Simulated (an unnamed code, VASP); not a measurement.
**AlGa3P4 in two plane-wave programs**

Aim: how closely do two programs agree when they are given the same cell, functional and k mesh? The cell is generated by rule, not measured, and may not be a known phase. The cell is taken from a series of runs on this material, whose earlier steps may have relaxed, scaled, displaced or heated it; both programs get it as it stands.

Program: the unnamed code. Level of theory: plane waves, with VASP 6.6.1 beside it; LDA. Results are calculated unless marked as measured.

**1. The structure**

It takes space group P-43m (No. 215, cubic). Conventional cell: a = 5.403 Å, b = 5.403 Å, c = 5.403 Å, α = 90.00°, β = 90.00°, γ = 90.00°. Nearest to Al lie 4 P at 2.34 Å. P has 3 Ga at 2.34 Å and 1 Al at 2.34 Å nearest. Nearest to Ga lie 4 P at 2.34 Å. Farther neighbours are not listed.

Coordinates:

```xyz
8
Lattice="5.4025 0.0000 0.0000 0.0000 5.4025 0.0000 0.0000 0.0000 5.4025" Properties=species:S:1:pos:R:3 pbc="T T T"
Al    0.0000    0.0000    0.0000
P     1.3530    1.3530    1.3530
P     4.0495    4.0495    1.3530
P     4.0495    1.3530    4.0495
P     1.3530    4.0495    4.0495
Ga    2.7013    2.7013    0.0000
Ga    2.7013    0.0000    2.7013
Ga    0.0000    2.7013    2.7013
```

**2. VASP: relaxation of cell and atoms, LDA, pair 1**

The relaxed volume is the usual yardstick between codes: in a stiff, nearly cubic crystal its relative difference is about their pressure difference at one cell divided by the bulk modulus.

Lines of VASP's logs that name or quote its potential files are left out.

INCAR reads:

```
SYSTEM = AlGa3P4
PREC = Accurate
ENCUT = 500
EDIFF = 1E-07
NELM = 120
ISMEAR = 0
SIGMA = 0.01
LREAL = .FALSE.
ALGO = Normal
GGA = CA
NBANDS = 39
LORBIT = 11
LWAVE = .FALSE.
LCHARG = .FALSE.
ISIF = 3
IBRION = 2
NSW = 80
EDIFFG = -0.005
LASPH = .TRUE.
GGA_COMPAT = .FALSE.
NELMIN = 4
EFERMI = MIDGAP
KPAR = 2
```

POSCAR reads:

```
AlGa3P4
1.0
    5.4025050000      0.0000000000      0.0000000000
    0.0000000000      5.4025050000      0.0000000000
    0.0000000000      0.0000000000      5.4025050000
Al P Ga
1 4 3
Direct
    0.0000000000      0.0000000000      0.0000000000
    0.2504473388      0.2504473388      0.2504473388
    0.7495526612      0.7495526612      0.2504473388
    0.7495526612      0.2504473388      0.7495526612
    0.2504473388      0.7495526612      0.7495526612
    0.4999999075      0.4999999075      0.0000000000
    0.4999999075      0.0000000000      0.4999999075
    0.0000000000      0.4999999075      0.4999999075
```

KPOINTS reads:

```
Automatic mesh
0
Gamma
6 6 6
0 0 0
```

PAW data sets: Al, P and Ga_d (LDA family, release 64).

The run is started by

```sh
mpirun -np 2 vasp_std
```

Numbers of over 12 decimals in the logs are rounded to 6 here.

The program printed:

```text
[banner, memory and clock lines left out]
running    2 mpi-ranks, on    1 nodes
 distrk:  each k-point on    1 cores,    2 groups
 distr:  one band on    1 cores,    1 groups

 POSCAR found type information on POSCAR AlP Ga
 POSCAR found :  3 types and       8 ions
 LDA part: xc-table for (Slater(with rela. corr.)+CA(PZ))
 , standard interpolation
 POSCAR, INCAR and KPOINTS ok, starting setup
 FFT: planning ... GRIDC
 FFT: planning ... GRID_SOFT
 FFT: planning ... GRID
 WAVECAR not read
 entering main loop
       N       E                     dE             d eps       ncg     rms          rms(c)
DAV:   1     0.508972558651E+03    0.50897E+03   -0.27105E+04  1658   0.209E+03
DAV:   2     0.304578529708E+02   -0.47851E+03   -0.45727E+03  1744   0.556E+02
DAV:   3    -0.402605351778E+02   -0.70718E+02   -0.68828E+02  1813   0.155E+02
DAV:   4    -0.440982635076E+02   -0.38377E+01   -0.38179E+01  2049   0.379E+01
DAV:   5    -0.442022901517E+02   -0.10403E+00   -0.10392E+00  2194   0.593E+00    0.912E+00
DAV:   6    -0.429669230994E+02    0.12354E+01   -0.21552E+00  2283   0.159E+01    0.563E+00
DAV:   7    -0.427632911066E+02    0.20363E+00   -0.10523E+00  1925   0.405E+00    0.222E+00
DAV:   8    -0.427477496455E+02    0.15541E-01   -0.14869E-01  1991   0.401E+00    0.486E-01
DAV:   9    -0.427465628335E+02    0.11868E-02   -0.16982E-02  2316   0.187E+00    0.118E-01
DAV:  10    -0.427465901692E+02   -0.27336E-04   -0.16839E-03  1896   0.296E-01    0.707E-02
DAV:  11    -0.427466241985E+02   -0.34029E-04   -0.23162E-04  2247   0.715E-02    0.415E-02
DAV:  12    -0.427466194774E+02    0.47210E-05   -0.20259E-05  1991   0.386E-02    0.225E-02
DAV:  13    -0.427466200299E+02   -0.55252E-06   -0.36108E-06  2140   0.138E-02    0.897E-03
DAV:  14    -0.427466196595E+02    0.37041E-06   -0.89561E-07  2012   0.853E-03    0.401E-03
DAV:  15    -0.427466196059E+02    0.53604E-07   -0.33036E-07  1592   0.224E-03
   1 F= -.42746620E+02 E0= -.42746620E+02  d E =-.427466E+02
 curvature:   0.00 expect dE= 0.000E+00 dE for cont linesearch  0.000E+00
 trial: gam= 0.00000 g(F)=  0.115E-05 g(S)=  0.220E-03 ort = 0.000E+00 (trialstep = 0.100E+01)
 search vector abs. value=  0.221E-03
 bond charge predicted
       N       E                     dE             d eps       ncg     rms          rms(c)
DAV:   1    -0.427485227055E+02   -0.19030E-02   -0.26882E-02  2232   0.208E+00    0.250E-01
DAV:   2    -0.427470978668E+02    0.14248E-02   -0.35233E-03  2320   0.839E-01    0.117E-01
DAV:   3    -0.427467122453E+02    0.38562E-03   -0.60896E-04  2305   0.301E-01    0.234E-02
DAV:   4    -0.427466811961E+02    0.31049E-04   -0.74362E-05  1990   0.842E-02    0.115E-02
DAV:   5    -0.427466754913E+02    0.57049E-05   -0.48075E-06  2224   0.188E-02    0.399E-03
DAV:   6    -0.427466749005E+02    0.59079E-06   -0.23126E-06  2208   0.175E-02    0.138E-03
DAV:   7    -0.427466748832E+02    0.17240E-07   -0.12631E-07  1047   0.429E-03
   2 F= -.42746675E+02 E0= -.42746675E+02  d E =-.552773E-04
 trial-energy change:   -0.000055  1 .order   -0.000051   -0.000221    0.000120
 step:   0.6664(harm=  0.6479)  dis= 0.00005  next Energy=   -42.746695 (dE=-0.752E-04)
 bond charge predicted
       N       E                     dE             d eps       ncg     rms          rms(c)
DAV:   1    -0.427469013530E+02   -0.22645E-03   -0.29856E-03  2232   0.691E-01    0.834E-02
DAV:   2    -0.427467427847E+02    0.15857E-03   -0.39318E-04  2304   0.282E-01    0.390E-02
DAV:   3    -0.427467000187E+02    0.42766E-04   -0.66864E-05  2320   0.994E-02    0.787E-03
DAV:   4    -0.427466965555E+02    0.34632E-05   -0.81861E-06  1953   0.278E-02    0.382E-03
DAV:   5    -0.427466959191E+02    0.63639E-06   -0.50766E-07  1828   0.624E-03    0.132E-03
DAV:   6    -0.427466958549E+02    0.64220E-07   -0.25507E-07  1193   0.602E-03
   3 F= -.42746696E+02 E0= -.42746696E+02  d E =-.762490E-04
 curvature:  -0.32 expect dE=-0.996E-06 dE for cont linesearch -0.788E-06
 trial: gam= 0.00000 g(F)=  0.474E-06 g(S)=  0.261E-05 ort =-0.232E-04 (trialstep = 0.933E+00)
 search vector abs. value=  0.308E-05
 reached required accuracy - stopping structural energy minimisation
```

OUTCAR, selected parts (step 2):

```text
ion  position               nearest neighbor table
   1  0.000  0.000  0.000-   2 2.34   3 2.34   4 2.34   5 2.34
   2  0.250  0.250  0.250-   6 2.34   7 2.34   8 2.34   1 2.34
   3  0.750  0.750  0.250-   7 2.34   8 2.34   6 2.34   1 2.34
   4  0.750  0.250  0.750-   6 2.34   8 2.34   7 2.34   1 2.34
   5  0.250  0.750  0.750-   6 2.34   7 2.34   8 2.34   1 2.34
   6  0.500  0.500  0.000-   2 2.34   4 2.34   5 2.34   3 2.34
   7  0.500  0.000  0.500-   2 2.34   3 2.34   5 2.34   4 2.34
   8  0.000  0.500  0.500-   2 2.34   3 2.34   4 2.34   5 2.34

  LATTYP: Found a simple cubic cell.
 ALAT       =     5.4025050000

 Subroutine GETGRP returns: Found 24 space group operations
 (whereof 24 operations were pure point group operations)

The static configuration has the point symmetry T_d .

 Found     20 irreducible k-points:

   k-points           NKPTS =     20   k-points in BZ     NKDIM =     20   number of bands    NBANDS=     39

   dimension x,y,z NGX =    40 NGY =   40 NGZ =   40
   dimension x,y,z NGXF=    80 NGYF=   80 NGZF=   80

   ENCUT  =  500.0 eV  36.75 Ry    6.06 a.u.   9.85  9.85  9.85*2*pi/ulx,y,z

   NELECT =      62.0000    total number of electrons

 k-points in reciprocal lattice and weights: Automatic mesh
   0.00000000  0.00000000  0.00000000       0.005
   0.16666667  0.00000000  0.00000000       0.028
   0.33333333  0.00000000  0.00000000       0.028
   0.50000000  0.00000000  0.00000000       0.014
   0.16666667  0.16666667  0.00000000       0.056
   0.33333333  0.16666667  0.00000000       0.111
   0.50000000  0.16666667  0.00000000       0.056
   0.33333333  0.33333333  0.00000000       0.056
   0.50000000  0.33333333  0.00000000       0.056
[...]
0.50000000  0.50000000  0.33333333       0.028
   0.50000000  0.50000000  0.50000000       0.005

 average (electrostatic) potential at core
       1 -73.2031       2 -84.1515       3 -84.1515       4 -84.1515       5 -84.1515
       6 -66.2377       7 -66.2377       8 -66.2377

 E-fermi :   5.4627

 k-point     1 :       0.0000    0.0000    0.0000
  band No.  band energies     occupation
    ...
     27       2.1395      2.00000
     28       2.1395      2.00000
     29       4.7443      2.00000
     30       4.7443      2.00000
     31       4.7443      2.00000
     32       6.2051      0.00000
     33       6.2051      0.00000
     34       6.2051      0.00000
     35       6.3378      0.00000
     36       6.3378      0.00000
    ...

 k-point     2 :       0.1667    0.0000    0.0000
  band No.  band energies     occupation
    ...
     27       2.2330      2.00000
     28       2.2330      2.00000
     29       3.9700      2.00000
     30       4.4331      2.00000
     31       4.4331      2.00000
     32       6.1810      0.00000
     33       6.7514      0.00000
     34       6.7514      0.00000
     35       6.7643      0.00000
     36       6.9291      0.00000
    ...

 k-point     3 :       0.3333    0.0000    0.0000
  band No.  band energies     occupation
    ...
     27       2.5658      2.00000
     28       2.5658      2.00000
     29       2.6570      2.00000
     30       3.7764      2.00000
     31       3.7764      2.00000
     32       6.4283      0.00000
     33       7.5466      0.00000
     34       7.6024      0.00000
     35       8.0643      0.00000
     36       8.0643      0.00000
    ...

  Total       -0.0120105     -0.0120105     -0.0120105      0.0000000      0.0000000     -0.0000000
  in kB       -0.1218738     -0.1218738     -0.1218738      0.0000000      0.0000000     -0.0000000
  external PRESSURE =      -0.1218738 kB  Pullay stress =       0.0000000 kB

  energy-cutoff  :      500.00
  volume of cell :      157.89
      direct lattice vectors                 reciprocal lattice vectors
     5.404900578  0.000000000 -0.000000000     0.185017279  0.000000000  0.000000000
     0.000000000  5.404900578 -0.000000000    -0.000000000  0.185017279 -0.000000000
     0.000000000  0.000000000  5.404900578     0.000000000  0.000000000  0.185017279

 POSITION                                       TOTAL-FORCE (eV/Angst)
 -----------------------------------------------------------------------------------
      0.00000      0.00000      0.00000         0.000000      0.000000      0.000000
      1.35360      1.35360      1.35360        -0.000904     -0.000904     -0.000904
      4.05130      4.05130      1.35360         0.000904      0.000904     -0.000904
      4.05130      1.35360      4.05130         0.000904     -0.000904      0.000904
      1.35360      4.05130      4.05130        -0.000904      0.000904      0.000904
      2.70245      2.70245     -0.00000         0.000000      0.000000     -0.000000
      2.70245      0.00000      2.70245         0.000000     -0.000000     -0.000000
      0.00000      2.70245      2.70245         0.000000     -0.000000      0.000000
 -----------------------------------------------------------------------------------
    total drift:                                0.000383      0.000383      0.000383

  FREE ENERGIE OF THE ION-ELECTRON SYSTEM (eV)
  ---------------------------------------------------
  free  energy   TOTEN  =       -42.7466958549 eV

  energy  without entropy=      -42.7466958549  energy(sigma->0) =      -42.74669585

 reached required accuracy - stopping structural energy minimisation

 total charge
# of ion       s       p       d       tot
------------------------------------------
    1        0.408   0.409   0.000   0.817
    2        1.021   1.551   0.000   2.571
    3        1.021   1.551   0.000   2.571
    4        1.021   1.551   0.000   2.571
    5        1.021   1.551   0.000   2.571
    6        0.876   0.885  10.017  11.778
    7        0.876   0.885  10.017  11.778
    8        0.876   0.885  10.017  11.778
--------------------------------------------------
tot          7.119   9.266  30.050  46.435

[... 3 further parts left out ...]
```

CONTCAR:

```
AlGa3P4
   1.00000000000000
     5.4049005776444643    0.0000000000000000   -0.0000000000000000
     0.0000000000000000    5.4049005776444643   -0.0000000000000000
     0.0000000000000000    0.0000000000000000    5.4049005776444643
  Al              P               Ga
     1     4     3
Direct
     0.0000000000000000    0.0000000000000000    0.0000000000000000
     0.2504389608410834    0.2504389608410834    0.2504389608410834
     0.7495610391589166    0.7495610391589166    0.2504389608410834
     0.7495610391589166    0.2504389608410834    0.7495610391589166
     0.2504389608410834    0.7495610391589166    0.7495610391589166
     0.4999999074999977    0.4999999074999977    0.0000000000000000
     0.4999999074999977    0.0000000000000000    0.4999999074999977
     0.0000000000000000    0.4999999074999977    0.4999999074999977
```

(Part 1 of 2 ends here.)

[Lines on the potential files, build, host, timing and source positions are cut from VASP's logs without a mark.]

[Logs are printed without paths, hosts, clocks, repeated set-up lines and the standing remarks that a program may print on its own settings, such as how far it seeks lower states.]

[Hosts, paths, dates, database ids (printed as entryN), source tags and the programs' standing remarks are cut or masked in the printed files.]

[VASP runs that did not converge can be left out without a line of their own.]
